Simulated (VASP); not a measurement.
OSZICAR of a VASP run on Pt16W3S6:

**OSZICAR**
```
...
DAV:   7    -0.164125955517E+03    0.72394E-02   -0.16978E-02  1552   0.544E-01    0.355E-01
DAV:   8    -0.164125429118E+03    0.52640E-03   -0.81364E-03  1744   0.346E-01    0.196E-01
DAV:   9    -0.164125222851E+03    0.20627E-03   -0.23869E-03  1464   0.178E-01    0.107E-01
DAV:  10    -0.164125255526E+03   -0.32675E-04   -0.28605E-04  1680   0.688E-02    0.964E-02
DAV:  11    -0.164125242368E+03    0.13157E-04   -0.12525E-04  1480   0.484E-02    0.811E-02
DAV:  12    -0.164125243325E+03   -0.95674E-06   -0.14009E-04  1464   0.498E-02    0.543E-02
DAV:  13    -0.164125228711E+03    0.14614E-04   -0.66048E-05  1056   0.323E-02    0.323E-02
DAV:  14    -0.164125226123E+03    0.25883E-05   -0.87523E-06   760   0.108E-02
  20 F= -.17830495E+03 E0= -.17829888E+03  d E =-.273132E-01
       N       E                     dE             d eps       ncg     rms          rms(c)
DAV:   1    -0.164119528839E+03    0.56999E-02   -0.43248E-01  1280   0.149E+00    0.243E-01
DAV:   2    -0.164120469140E+03   -0.94030E-03   -0.95024E-03  1464   0.289E-01    0.175E-01
DAV:   3    -0.164130132169E+03   -0.96630E-02   -0.38791E-02  2032   0.729E-01    0.104E+00
DAV:   4    -0.164120217220E+03    0.99149E-02   -0.33853E-02  2112   0.637E-01    0.123E-01
DAV:   5    -0.164120309862E+03   -0.92643E-04   -0.73572E-04  1528   0.111E-01    0.116E-01
DAV:   6    -0.164120431355E+03   -0.12149E-03   -0.45786E-04  1648   0.943E-02    0.131E-01
DAV:   7    -0.164120248776E+03    0.18258E-03   -0.47834E-04  1592   0.979E-02    0.543E-02
DAV:   8    -0.164120242488E+03    0.62878E-05   -0.73308E-05  1464   0.304E-02
  21 F= -.17830518E+03 E0= -.17829909E+03  d E =-.275472E-01
       N       E                     dE             d eps       ncg     rms          rms(c)
DAV:   1    -0.164114689996E+03    0.55588E-02   -0.16516E+00  1280   0.291E+00    0.276E-01
DAV:   2    -0.164117311265E+03   -0.26213E-02   -0.25590E-02  1504   0.498E-01    0.304E-01
DAV:   3    -0.164122604069E+03   -0.52928E-02   -0.28174E-02  1768   0.630E-01    0.822E-01
DAV:   4    -0.164117282743E+03    0.53213E-02   -0.31563E-02  1744   0.629E-01    0.350E-01
DAV:   5    -0.164116469082E+03    0.81366E-03   -0.26949E-03  1536   0.207E-01    0.107E-01
DAV:   6    -0.164116505830E+03   -0.36749E-04   -0.80409E-04  1512   0.109E-01    0.130E-01
DAV:   7    -0.164116425749E+03    0.80082E-04   -0.55686E-04  1496   0.893E-02    0.595E-02
DAV:   8    -0.164116412033E+03    0.13716E-04   -0.17482E-04  1488   0.565E-02    0.307E-02
DAV:   9    -0.164116413266E+03   -0.12337E-05   -0.69136E-05   992   0.384E-02
  22 F= -.17831029E+03 E0= -.17830377E+03  d E =-.510875E-02
       N       E                     dE             d eps       ncg     rms          rms(c)
DAV:   1    -0.164106232355E+03    0.10180E-01   -0.20793E+00  1280   0.327E+00    0.311E-01
DAV:   2    -0.164109430514E+03   -0.31982E-02   -0.31926E-02  1504   0.560E-01    0.344E-01
DAV:   3    -0.164113783396E+03   -0.43529E-02   -0.30567E-02  1632   0.647E-01    0.775E-01
DAV:   4    -0.164110246203E+03    0.35372E-02   -0.35734E-02  1688   0.690E-01    0.457E-01
DAV:   5    -0.164108524623E+03    0.17216E-02   -0.66816E-03  1608   0.304E-01    0.138E-01
DAV:   6    -0.164108566807E+03   -0.42184E-04   -0.96249E-04  1544   0.120E-01    0.160E-01
DAV:   7    -0.164108500538E+03    0.66269E-04   -0.58554E-04  1512   0.909E-02    0.101E-01
DAV:   8    -0.164108423016E+03    0.77522E-04   -0.45764E-04  1520   0.850E-02    0.415E-02
DAV:   9    -0.164108419740E+03    0.32763E-05   -0.64292E-05  1304   0.343E-02
  23 F= -.17831234E+03 E0= -.17830551E+03  d E =-.715764E-02
       N       E                     dE             d eps       ncg     rms          rms(c)
DAV:   1    -0.164105193213E+03    0.32298E-02   -0.90234E-01  1288   0.212E+00    0.263E-01
DAV:   2    -0.164110003876E+03   -0.48107E-02   -0.26010E-02  1472   0.582E-01    0.605E-01
DAV:   3    -0.164110737677E+03   -0.73380E-03   -0.51411E-02  1608   0.836E-01    0.744E-01
DAV:   4    -0.164106779512E+03    0.39582E-02   -0.12689E-02  1568   0.381E-01    0.241E-01
DAV:   5    -0.164106406015E+03    0.37350E-03   -0.12636E-03  1512   0.149E-01    0.108E-01
DAV:   6    -0.164106419140E+03   -0.13125E-04   -0.70889E-04  1592   0.120E-01    0.117E-01
DAV:   7    -0.164106360406E+03    0.58734E-04   -0.25995E-04  1512   0.633E-02    0.642E-02
DAV:   8    -0.164106365555E+03   -0.51488E-05   -0.92286E-05  1312   0.456E-02
  24 F= -.17831597E+03 E0= -.17830877E+03  d E =-.363077E-02
       N       E                     dE             d eps       ncg     rms          rms(c)
DAV:   1    -0.164085130248E+03    0.21230E-01   -0.81194E+00  1288   0.636E+00    0.800E-01
DAV:   2    -0.164125570484E+03   -0.40440E-01   -0.22567E-01  1472   0.171E+00    0.172E+00
DAV:   3    -0.164140673563E+03   -0.15103E-01   -0.45897E-01  1608   0.255E+00    0.249E+00
DAV:   4    -0.164099521725E+03    0.41152E-01   -0.13461E-01  1624   0.118E+00    0.755E-01
DAV:   5    -0.164095916191E+03    0.36055E-02   -0.13197E-02  1496   0.468E-01    0.330E-01
DAV:   6    -0.164095940426E+03   -0.24235E-04   -0.74396E-03  1664   0.403E-01    0.340E-01
DAV:   7    -0.164095323364E+03    0.61706E-03   -0.27483E-03  1520   0.204E-01    0.198E-01
DAV:   8    -0.164095586752E+03   -0.26339E-03   -0.16052E-03  1720   0.169E-01    0.264E-01
DAV:   9    -0.164095221378E+03    0.36537E-03   -0.11239E-03  1480   0.116E-01    0.114E-01
DAV:  10    -0.164095190573E+03    0.30805E-04   -0.18715E-04  1512   0.501E-02    0.792E-02
DAV:  11    -0.164095150416E+03    0.40157E-04   -0.10643E-04  1064   0.421E-02    0.364E-02
DAV:  12    -0.164095153967E+03   -0.35501E-05   -0.30010E-05   952   0.234E-02
  25 F= -.17832184E+03 E0= -.17831387E+03  d E =-.950617E-02
       N       E                     dE             d eps       ncg     rms          rms(c)
DAV:   1    -0.164089876888E+03    0.52735E-02   -0.63279E-01  1288   0.177E+00    0.226E-01
DAV:   2    -0.164090970363E+03   -0.10935E-02   -0.10982E-02  1464   0.323E-01    0.211E-01
DAV:   3    -0.164094277142E+03   -0.33068E-02   -0.17501E-02  1832   0.470E-01    0.619E-01
DAV:   4    -0.164091446658E+03    0.28305E-02   -0.22914E-02  1840   0.550E-01    0.309E-01
DAV:   5    -0.164090789507E+03    0.65715E-03   -0.13944E-03  1552   0.137E-01    0.118E-01
DAV:   6    -0.164090736165E+03    0.53342E-04   -0.54182E-04  1600   0.958E-02    0.960E-02
DAV:   7    -0.164090739339E+03   -0.31742E-05   -0.34580E-04  1560   0.708E-02    0.701E-02
DAV:   8    -0.164090695125E+03    0.44213E-04   -0.20627E-04  1544   0.603E-02    0.273E-02
DAV:   9    -0.164090694293E+03    0.83243E-06   -0.21291E-05   800   0.178E-02
  26 F= -.17832216E+03 E0= -.17831405E+03  d E =-.982656E-02
       N       E                     dE             d eps       ncg     rms          rms(c)
DAV:   1    -0.164089587109E+03    0.11080E-02   -0.29285E-01  1280   0.122E+00    0.151E-01
DAV:   2    -0.164090420488E+03   -0.83338E-03   -0.62598E-03  1480   0.259E-01    0.211E-01
DAV:   3    -0.164093738319E+03   -0.33178E-02   -0.21114E-02  1840   0.528E-01    0.665E-01
DAV:   4    -0.164090085393E+03    0.36529E-02   -0.92824E-03  1872   0.332E-01    0.140E-01
DAV:   5    -0.164090038971E+03    0.46422E-04   -0.31659E-04  1552   0.645E-02    0.975E-02
DAV:   6    -0.164090033407E+03    0.55636E-05   -0.21624E-04  1528   0.636E-02    0.884E-02
DAV:   7    -0.164089997710E+03    0.35698E-04   -0.11032E-04  1216   0.435E-02    0.400E-02
DAV:   8    -0.164090018731E+03   -0.21022E-04   -0.68095E-05  1144   0.389E-02    0.534E-02
DAV:   9    -0.164089994247E+03    0.24484E-04   -0.58095E-05   856   0.320E-02    0.170E-02
DAV:  10    -0.164089993049E+03    0.11980E-05   -0.88407E-06   784   0.115E-02
  27 F= -.17832360E+03 E0= -.17831533E+03  d E =-.143785E-02
       N       E                     dE             d eps       ncg     rms          rms(c)
DAV:   1    -0.164085401984E+03    0.45923E-02   -0.10935E+00  1280   0.236E+00    0.284E-01
DAV:   2    -0.164087231906E+03   -0.18299E-02   -0.19154E-02  1480   0.419E-01    0.222E-01
DAV:   3    -0.164092337453E+03   -0.51055E-02   -0.23422E-02  1680   0.559E-01    0.817E-01
DAV:   4    -0.164087008713E+03    0.53287E-02   -0.17541E-02  1664   0.468E-01    0.182E-01
DAV:   5    -0.164087193246E+03   -0.18453E-03   -0.15940E-03  1504   0.148E-01    0.208E-01
DAV:   6    -0.164086991201E+03    0.20204E-03   -0.16243E-03  1680   0.164E-01    0.116E-01
DAV:   7    -0.164086967843E+03    0.23358E-04   -0.59867E-04  1552   0.106E-01    0.871E-02
DAV:   8    -0.164086948711E+03    0.19132E-04   -0.48882E-04  1632   0.953E-02    0.612E-02
DAV:   9    -0.164086917989E+03    0.30722E-04   -0.14856E-04  1512   0.550E-02    0.336E-02
DAV:  10    -0.164086912061E+03    0.59276E-05   -0.20473E-05   888   0.241E-02
  28 F= -.17832466E+03 E0= -.17831611E+03  d E =-.249276E-02
       N       E                     dE             d eps       ncg     rms          rms(c)
DAV:   1    -0.164085188237E+03    0.17298E-02   -0.46944E-01  1280   0.155E+00    0.134E-01
DAV:   2    -0.164085986063E+03   -0.79783E-03   -0.74868E-03  1512   0.267E-01    0.168E-01
DAV:   3    -0.164088285571E+03   -0.22995E-02   -0.12964E-02  1784   0.412E-01    0.541E-01
DAV:   4    -0.164085758100E+03    0.25275E-02   -0.85723E-03  1808   0.326E-01    0.937E-02
DAV:   5    -0.164085765346E+03   -0.72457E-05   -0.34460E-04  1472   0.643E-02    0.656E-02
DAV:   6    -0.164085778464E+03   -0.13118E-04   -0.25088E-04  1552   0.676E-02    0.764E-02
DAV:   7    -0.164085746548E+03    0.31916E-04   -0.13110E-04  1320   0.485E-02    0.266E-02
DAV:   8    -0.164085755691E+03   -0.91429E-05   -0.94097E-05  1112   0.439E-02
  29 F= -.17832566E+03 E0= -.17831688E+03  d E =-.998654E-03
```

Q: Which electronic solver shows in the log?

A: It is blocked Davidson (ALGO = Normal, or the opening steps of other solvers). The INCAR had ALGO = Normal.

Q: Can the final energy be trusted as converged?

A: Self-consistency was reached. It stopped with EDIFF = 1E-5, NELM = 100, NSW = 70 and EDIFFG = -0.03 after 29 ionic steps (PBE GGA with D3 dispersion (Becke-Johnson damping), plane waves, VASP's PBE PAW potentials (set 64)).

The cell is a WS2 layer on a four-layer Pt slab, with the Pt compressed in the plane so that both share one lattice. The energies are those of this strained stack, at a fixed cell.
